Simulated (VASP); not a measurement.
# LiZnBr3 in VASP: further runs

Runs on LiZnBr3. Level: PBE+D4. Tasks: single point, relaxation of cell and atoms.

Program: VASP 6.6.1. These are calculated values, not measurements. Logs are shortened: lines on timing, memory, paths and dates and some standing lists are left out, and cuts for length are marked.

**1. The cell of the first run**

The structure is cubic, space group Pm-3m (No. 221). Conventional cell: a = 5.209 Å, b = 5.209 Å, c = 5.209 Å, α = 90.00°, β = 90.00°, γ = 90.00°. Zn (site symmetry m-3m) has 6 Br at 2.60 Å within 3.4 Å. Li (site symmetry m-3m) has 12 Br at 3.68 Å and 8 Zn at 4.51 Å within 4.8 Å. Br (site symmetry 4/mmm) has 2 Zn at 2.60 Å within 3.4 Å.

**2. Single point, PBE+D4**

Contents of INCAR:

```
SYSTEM = LiZnBr3
PREC = Accurate
ENCUT = 520
EDIFF = 1E-6
ISMEAR = 0
SIGMA = 0.01
LREAL = .False.
LASPH = .True.
NELM = 60
ALGO = Normal
ISIF = 2
LWAVE = .False.
LCHARG = .False.
GGA = PE
IVDW = 13
NBANDS = 26
```

Contents of KPOINTS:

```
Automatic mesh
0
Gamma
  6 6 6
  0 0 0
```

Contents of POSCAR:

```
LiZnBr3
1.0
    5.2089766521      0.0000000000      0.0000000000
    0.0000000000      5.2089766521      0.0000000000
    0.0000000000      0.0000000000      5.2089766521
Zn Li Br
1 1 3
Direct
    0.5000000000      0.5000000000      0.5000000000
    0.0000000000      0.0000000000      0.0000000000
    0.5000000000      0.5000000000      0.0000000000
    0.0000000000      0.5000000000      0.5000000000
    0.5000000000      0.0000000000      0.5000000000
```

Potentials or basis: VASP PAW PBE potentials, release 64 (Zn, Li_sv, Br).

On the command line:

```
$ cat potpaw_PBE.64/Zn/POTCAR potpaw_PBE.64/Li_sv/POTCAR potpaw_PBE.64/Br/POTCAR > POTCAR
$ mpirun -np 1 vasp_std > vasp.out
```

OUTCAR:

```text
SYSTEM = LiZnBr3
   PREC = Accurate
   ENCUT = 520
   EDIFF = 1E-6
   ISMEAR = 0
   LREAL = .False.
   LASPH = .True.
   NELM = 60
   ISIF = 2
   GGA = PE
   IVDW = 13

 ion  position               nearest neighbor table
   1  0.500  0.500  0.500-   3 2.60   4 2.60   5 2.60   3 2.60   5 2.60   4 2.60
   2  0.000  0.000  0.000-
   3  0.500  0.500  0.000-   1 2.60   1 2.60
   4  0.000  0.500  0.500-   1 2.60   1 2.60
   5  0.500  0.000  0.500-   1 2.60   1 2.60

  LATTYP: Found a simple cubic cell.
 ALAT       =     5.2089766521

  Lattice vectors:

 A1 = (   5.2089766521,   0.0000000000,   0.0000000000)
 A2 = (   0.0000000000,   5.2089766521,   0.0000000000)
 A3 = (   0.0000000000,   0.0000000000,   5.2089766521)

Analysis of symmetry for initial positions (statically):
=====================================================================
 Subroutine PRICEL returns:
 Original cell was already a primitive cell.

 Routine SETGRP: Setting up the symmetry group for a
 simple cubic supercell.

 Subroutine GETGRP returns: Found 48 space group operations
 (whereof 48 operations were pure point group operations)
 out of a pool of 48 trial point group operations.

The static configuration has the point symmetry O_h .

Analysis of symmetry for dynamics (positions and initial velocities):
=====================================================================
 Subroutine PRICEL returns:
 Original cell was already a primitive cell.

 Routine SETGRP: Setting up the symmetry group for a
 simple cubic supercell.

 Subroutine GETGRP returns: Found 48 space group operations
 (whereof 48 operations were pure point group operations)
 out of a pool of 48 trial point group operations.

The dynamic configuration has the point symmetry O_h .

 Subroutine INISYM returns: Found 48 space group operations
 (whereof 48 operations are pure point group operations),
 and found     1 'primitive' translations

----------------------------------------------------------------------------------------

                                     Primitive cell

  volume of cell :     141.3374

  direct lattice vectors                    reciprocal lattice vectors
     5.208976652  0.000000000  0.000000000     0.191976288  0.000000000  0.000000000
     0.000000000  5.208976652  0.000000000     0.000000000  0.191976288  0.000000000
     0.000000000  0.000000000  5.208976652     0.000000000  0.000000000  0.191976288

  length of vectors
     5.208976652  5.208976652  5.208976652     0.191976288  0.191976288  0.191976288

[... 84 lines left out ...]
   NSW    =      0    number of steps for IOM
   IBRION =     -1    ionic relax: 0-MD 1-quasi-New 2-CG
   NFREE  =      0    steps in history (QN), initial steepest desc. (CG)
   ISIF   =      2    stress and relaxation
   ISYM   =      2    0-nonsym 1-usesym 2-fastsym
   POTIM  = 0.5000    time-step for ionic-motion
   TEBEG  =    0.0;   TEEND  =   0.0 temperature during run
   PSTRESS=    0.0 pullay stress
   NELECT =      36.0000    total number of electrons
   NUPDOWN=      -1.0000    fix difference up-down
   EMIN   =  10.00;   EMAX   =-10.00  energy-range for DOS
   EFERMI =   0.00;   METHOD = LEGACY
   ISMEAR =     0;   SIGMA  =   0.01  broadening in eV -4-tet -1-fermi 0-gaus
   EFERMI_NEDOS =   21; number of points for ismear=-14 and -15
   IALGO  =     38    algorithm
   IMIX   =      4    mixing-type and parameters
     AMIX     =   0.40;   BMIX     =  1.00
     AMIX_MAG =   1.60;   BMIX_MAG =  1.00
  volume/ion in A,a.u.               =      28.27       190.76
  Fermi-wavevector in a.u.,A,eV,Ry     =   1.037743  1.961050 14.652265  1.076911
  Thomas-Fermi vector in A             =   2.172195
   LORBIT       =      0    0 simple, 1 ext, 2 COOP (PROOUT), +10 PAW based schemes
   GGA     = PE    functional components
   LHFCALC =     F    Hartree Fock is set to
   AEXX    =    0.0000 exact exchange contribution
   IVDW    =    13    specifies the selected vdW correction
   LEPSILON=     F    determine dielectric tensor
   LRPA    =     F    only Hartree local field effects (RPA)
 non-spin polarized calculation
 Gauss-broadening in eV      SIGMA  =   0.01
  energy-cutoff  :      520.00
  volume of cell :      141.34
 maximum number of plane-waves:      3840
 NGX is ok and might be reduce to    40
   NGX = 19   NGY = 19   NGZ = 19

 number of electron      35.9999965 magnetization

 Free energy of the ion-electron system (eV)
  ---------------------------------------------------
  ext. energy  EPLUGINS =         0.00000000
  ---------------------------------------------------
  free energy    TOTEN  =       -12.01410620 eV

  energy without entropy =      -12.01410620  energy(sigma->0) =      -12.01410620

 E-fermi :   0.0492     XC(G=0):  -7.8837

 val. band max:       -0.0701391677   @ k =   0.5000   0.5000   0.5000
 cond. band min:       0.1440840315   @ k =   0.0000   0.0000   0.0000
 fundamental gap:      0.2142231992
 Fermi energy:         0.0491535211

 k-point     1 :       0.0000    0.0000    0.0000
  band No.  band energies     occupation
      1     -47.3540      2.00000
      2     -14.1966      2.00000
      3     -13.3043      2.00000
      4     -13.3043      2.00000
      5      -5.9198      2.00000
      6      -5.9198      2.00000
[... 569 lines left out ...]
     25       7.4488      0.00000
     26       7.4488      0.00000

------------------------ aborting loop because EDIFF is reached ----------------------------------------

  DFT-D4 for vdW energy calculation

  Edisp (eV):   -1.54651

  FORCE on cell =-STRESS in cart. coord.  units (eV):
  Direction    XX          YY          ZZ          XY          YZ          ZX
  --------------------------------------------------------------------------------------
  -------------------------------------------------------------------------------------
  Total       0.03650     0.03650     0.03650    -0.00000    -0.00000     0.00000
  in kB       0.41377     0.41377     0.41377    -0.00000    -0.00000     0.00000
  external pressure =        0.41 kB  Pullay stress =        0.00 kB

 VOLUME and BASIS-vectors are now :
 -----------------------------------------------------------------------------
  energy-cutoff  :      520.00
  volume of cell :      141.34
      direct lattice vectors                 reciprocal lattice vectors
     5.208976652  0.000000000  0.000000000     0.191976288  0.000000000  0.000000000
     0.000000000  5.208976652  0.000000000     0.000000000  0.191976288  0.000000000
     0.000000000  0.000000000  5.208976652     0.000000000  0.000000000  0.191976288

 POSITION                                       TOTAL-FORCE (eV/Angst)
 -----------------------------------------------------------------------------------
      2.60449      2.60449      2.60449         0.000000      0.000000      0.000000
      0.00000      0.00000      0.00000         0.000000      0.000000      0.000000
      2.60449      2.60449      0.00000         0.000000      0.000000      0.000000
      0.00000      2.60449      2.60449         0.000000      0.000000      0.000000
      2.60449      0.00000      2.60449         0.000000      0.000000      0.000000
 -----------------------------------------------------------------------------------
    total drift:                               -0.000000      0.000000     -0.000000

  FREE ENERGIE OF THE ION-ELECTRON SYSTEM (eV)
  ---------------------------------------------------
  free  energy   TOTEN  =       -13.5606198349 eV

  energy  without entropy=      -13.5606198349  energy(sigma->0) =      -13.56061983
```

OSZICAR:

```text
N       E                     dE             d eps       ncg     rms          rms(c)
DAV:   1     0.260542343158E+03    0.26054E+03   -0.14808E+04  1040   0.132E+03
DAV:   2     0.159585860950E+02   -0.24458E+03   -0.23257E+03  1266   0.282E+02
DAV:   3    -0.118146141970E+02   -0.27773E+02   -0.27616E+02  1268   0.973E+01
DAV:   4    -0.127919236093E+02   -0.97731E+00   -0.97484E+00  1660   0.174E+01
DAV:   5    -0.128038501490E+02   -0.11927E-01   -0.11920E-01  1338   0.176E+00    0.650E+00
DAV:   6    -0.120870778047E+02    0.71677E+00   -0.10845E+00  1424   0.286E+01    0.466E+00
DAV:   7    -0.120059836830E+02    0.81094E-01   -0.83319E-01  1336   0.528E+00    0.171E+00
DAV:   8    -0.120106480235E+02   -0.46643E-02   -0.60686E-02  1230   0.248E+00    0.558E-01
DAV:   9    -0.120135291233E+02   -0.28811E-02   -0.10043E-02  1204   0.159E+00    0.104E-01
DAV:  10    -0.120138616921E+02   -0.33257E-03   -0.24694E-03  1486   0.715E-01    0.889E-02
DAV:  11    -0.120141023504E+02   -0.24066E-03   -0.11691E-03  1078   0.196E-01    0.223E-02
DAV:  12    -0.120141075686E+02   -0.52181E-05   -0.13515E-04  1374   0.188E-01    0.117E-02
DAV:  13    -0.120141061646E+02    0.14040E-05   -0.19158E-05  1154   0.838E-02    0.233E-03
DAV:  14    -0.120141061952E+02   -0.30617E-07   -0.18196E-06  1090   0.145E-02
   1 F= -.13560620E+02 E0= -.13560620E+02  d E =-.190201E-43
```

stdout:

```text
POSCAR found type information on POSCAR ZnLiBr
 POSCAR found :  3 types and       5 ions
 scaLAPACK will be used
 LDA part: xc-table for (Slater+PW92), standard interpolation
 POSCAR, INCAR and KPOINTS ok, starting setup
 FFT: planning ... GRIDC
 FFT: planning ... GRID_SOFT
 FFT: planning ... GRID
 WAVECAR not read
 entering main loop
```

Wall time 42 s (1 thread of AMD EPYC 9R45 (Zen 5), shared host); peak memory 0.24 GiB.

Results:

| Quantity | Value |
| --- | --- |
| Free energy | -13.5606 eV |
| Band gap on the k mesh | 0.21 eV (least direct gap 0.83 eV) |
| Dispersion energy per atom | -0.309 eV |

Caveat: the cutoff is under 1.25 times the usual one of these potentials, so pressure, stress and relaxed cells hold a basis-set (Pulay) error.

(Continued in part 2 of 2.)
